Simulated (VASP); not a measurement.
Computed with PBE GGA, VASP's PBE PAW potentials (set 64) (plane waves; VASP 6.6.1).

VASP ran on this input.

**INCAR**
```
ALGO=Normal
EDIFF=1E-7
ENCUT=480
GGA=PE
ISIF=2
ISMEAR=0
LASPH=.TRUE.
LCHARG=.FALSE.
LMAXMIX=4
LREAL=.FALSE.
LWAVE=.FALSE.
NELM=100
PREC=Accurate
SIGMA=0.05
SYSTEM=AgCl
```

File POSCAR:
```
AgCl
1
   -0.0209889725     2.7985296693     2.7985296693
    2.7985296693    -0.0209889725     2.7985296693
    2.7775406968     2.7775406968     0.0000000000
Ag Cl
1 1
Direct
  0.0000000000   0.0000000000   0.0000000000
  0.5000000000   0.5000000000   0.5000000000
```

### KPOINTS
```
Automatic mesh
0
Gamma
8 8 8
0 0 0
```

POTCAR, in this order: Ag Cl (PBE.64 set). Program: vasp_std.

Output

OUTCAR:
```
 ion  position               nearest neighbor table
   1  0.000  0.000  0.000-   2 2.80   2 2.80   2 2.80   2 2.80   2 2.80   2 2.80
   2  0.500  0.500  0.500-   1 2.80   1 2.80   1 2.80   1 2.80   1 2.80   1 2.80
  LATTYP: Found a body centered orthorhombic cell.
 ALAT       =     3.9280357235
 B/A-ratio  =     1.0151133501
 C/A-ratio  =     1.4249003147
 Subroutine PRICEL returns:
 Original cell was already a primitive cell.
 Subroutine GETGRP returns: Found  8 space group operations
The static configuration has the point symmetry D_2h.
The dynamic configuration has the point symmetry D_2h.
 Subroutine INISYM returns: Found  8 space group operations
 Subroutine IBZKPT returns following result:
 Found     95 irreducible k-points:

 Following reciprocal coordinates:
            Coordinates               Weight
  0.000000  0.000000  0.000000      1.000000
  0.125000 -0.000000  0.000000      4.000000
  0.250000 -0.000000  0.000000      4.000000
  0.375000 -0.000000  0.000000      4.000000
  0.500000 -0.000000  0.000000      2.000000
  0.125000  0.125000  0.000000      2.000000
  0.250000  0.125000  0.000000      4.000000
  0.375000  0.125000  0.000000      4.000000
  0.500000  0.125000  0.000000      4.000000
 -0.375000  0.125000  0.000000      4.000000
 -0.250000  0.125000  0.000000      4.000000
 -0.125000  0.125000  0.000000      2.000000
  0.250000  0.250000  0.000000      2.000000
  0.375000  0.250000  0.000000      4.000000
  0.500000  0.250000  0.000000      4.000000
 -0.375000  0.250000  0.000000      4.000000
 -0.250000  0.250000  0.000000      2.000000
  0.375000  0.375000  0.000000      2.000000
  0.500000  0.375000  0.000000      4.000000
 -0.375000  0.375000  0.000000      2.000000
  0.500000  0.500000  0.000000      1.000000
  0.000000  0.000000  0.125000      4.000000
  0.125000 -0.000000  0.125000      4.000000
  0.250000 -0.000000  0.125000      8.000000
  0.375000 -0.000000  0.125000      8.000000
  0.500000 -0.000000  0.125000      8.000000
 -0.375000  0.000000  0.125000      8.000000
 -0.250000  0.000000  0.125000      8.000000
 -0.125000  0.000000  0.125000      8.000000
  0.250000  0.250000  0.125000      4.000000
  0.375000  0.250000  0.125000      8.000000
  0.500000  0.250000  0.125000      8.000000
 -0.375000  0.250000  0.125000      8.000000
 -0.250000  0.250000  0.125000      8.000000
 -0.125000  0.250000  0.125000      4.000000
  0.375000  0.375000  0.125000      4.000000
  0.500000  0.375000  0.125000      8.000000
 -0.375000  0.375000  0.125000      8.000000
 -0.250000  0.375000  0.125000      4.000000
  0.500000  0.500000  0.125000      4.000000
   k-points           NKPTS =     95   k-points in BZ     NKDIM =     95   number of bands    NBANDS=     13
   number of dos      NEDOS =    301   number of ions     NIONS =      2
   total plane-waves  NPLWV =  21952
   dimension x,y,z NGX =    28 NGY =   28 NGZ =   28
   dimension x,y,z NGXF=    56 NGYF=   56 NGZF=   56
   ions per type =               1   1
   PREC   = accura    normal or accurate (medium, high low for compatibility)
   ISTART =      0    job   : 0-new  1-cont  2-samecut
   ICHARG =      2    charge: 1-file 2-atom 10-const
   ISPIN  =      1    spin polarized calculation?
   LNONCOLLINEAR =      F non collinear calculations
   LSORBIT =      F    spin-orbit coupling
   INIWAV =      1    electr: 0-lowe 1-rand  2-diag
   ENCUT  =  480.0 eV  35.28 Ry    5.94 a.u.   7.07  7.07  7.02*2*pi/ulx,y,z
   NELM   =    100;   NELMIN=  2; NELMDL= -5     # of ELM steps
   EDIFF  = 0.1E-06   stopping-criterion for ELM
   LREAL  =      F    real-space projection
...
```

### OSZICAR
```
       N       E                     dE             d eps       ncg     rms          rms(c)
DAV:   1     0.972386361698E+02    0.97239E+02   -0.84186E+03  2574   0.117E+03
DAV:   2    -0.140665994294E+01   -0.98645E+02   -0.91735E+02  2975   0.243E+02
DAV:   3    -0.555484151305E+01   -0.41482E+01   -0.41357E+01  2855   0.543E+01
DAV:   4    -0.558935140096E+01   -0.34510E-01   -0.34506E-01  2785   0.553E+00
DAV:   5    -0.558986110996E+01   -0.50971E-03   -0.50970E-03  2895   0.671E-01    0.594E+00
DAV:   6    -0.540514925732E+01    0.18471E+00   -0.33608E-01  2654   0.791E+00    0.391E+00
DAV:   7    -0.540134404395E+01    0.38052E-02   -0.10360E-01  2535   0.259E+00    0.194E+00
DAV:   8    -0.540070487451E+01    0.63917E-03   -0.57405E-03  2605   0.945E-01    0.294E-01
DAV:   9    -0.540076007177E+01   -0.55197E-04   -0.71400E-04  2775   0.401E-01    0.470E-02
DAV:  10    -0.540083064477E+01   -0.70573E-04   -0.11786E-04  2545   0.109E-01    0.279E-02
DAV:  11    -0.540083716959E+01   -0.65248E-05   -0.64001E-06  2675   0.228E-02    0.448E-03
DAV:  12    -0.540083720857E+01   -0.38981E-07   -0.31250E-07  2915   0.739E-03
   1 F= -.54008372E+01 E0= -.54008372E+01  d E =-.222511E-12
```

OUTCAR:
```
------------------------ aborting loop because EDIFF is reached ----------------------------------------
  FORCE on cell =-STRESS in cart. coord.  units (eV):
  Direction    XX          YY          ZZ          XY          YZ          ZX
  --------------------------------------------------------------------------------------
  Total        0.0584809      0.0584809      0.0577904      0.0252915      0.0000000      0.0000000
  in kB        2.1376125      2.1376125      2.1123734      0.9244620      0.0000000      0.0000000
  external PRESSURE =       2.1291994 kB  Pullay stress =       0.0000000 kB
  volume of cell :       43.83
      direct lattice vectors                 reciprocal lattice vectors
    -0.020988973  2.798529669  2.798529669    -0.177335235  0.177335235  0.178665249
     2.798529669 -0.020988973  2.798529669     0.177335235 -0.177335235  0.178665249
     2.777540697  2.777540697  0.000000000     0.180015364  0.180015364 -0.178665249
  FREE ENERGIE OF THE ION-ELECTRON SYSTEM (eV)
  ---------------------------------------------------
  free  energy   TOTEN  =        -5.4008372086 eV

  energy  without entropy=       -5.4008372086  energy(sigma->0) =       -5.40083721
```
(Selected blocks of OUTCAR.)

**OUTCAR**
```
 val. band max:        3.4886865309   @ k =   0.0000   0.0000   0.5000

 cond. band min:       4.3925126483   @ k =   0.0000   0.0000   0.0000


 Fermi energy:         3.7134738696

 k-point     1 :       0.0000    0.0000    0.0000
  band No.  band energies     occupation
      1     -11.4919      2.00000
      2       1.1328      2.00000
      3       1.1405      2.00000
      4       1.1537      2.00000
      5       1.1831      2.00000
      6       1.1847      2.00000
      7       1.2353      2.00000
      8       1.2661      2.00000
      9       1.2987      2.00000
     10       4.3925      0.00000
     11      14.2546      0.00000
     12      14.3414      0.00000
     13      14.4316      0.00000

 k-point     2 :       0.1250   -0.0000    0.0000
  band No.  band energies     occupation
      1     -11.4372      2.00000
      2       0.4513      2.00000
      3       0.5165      2.00000
      4       0.5458      2.00000
      5       1.1933      2.00000
      6       1.2028      2.00000
      7       1.4098      2.00000
      8       1.9837      2.00000
      9       1.9992      2.00000
     10       5.0842      0.00000
     11      12.9315      0.00000
     12      13.9620      0.00000
     13      14.0686      0.00000

 k-point     3 :       0.2500   -0.0000    0.0000
  band No.  band energies     occupation
      1     -11.3002      2.00000
      2      -0.5333      2.00000
      3      -0.0339      2.00000
      4       0.0004      2.00000
      5       1.3066      2.00000
      6       1.3176      2.00000
      7       1.5522      2.00000
      8       2.7128      2.00000
      9       2.7155      2.00000
     10       6.3822      0.00000
     11      11.2662      0.00000
     12      12.6742      0.00000
     13      12.7584      0.00000

 k-point     4 :       0.3750   -0.0000    0.0000
  band No.  band energies     occupation
      1     -11.1551      2.00000
      2      -1.2741      2.00000
      3      -0.3842      2.00000
...
```

The compound is AgCl in the rock salt structure. This cell was strained or had an atom moved on purpose.
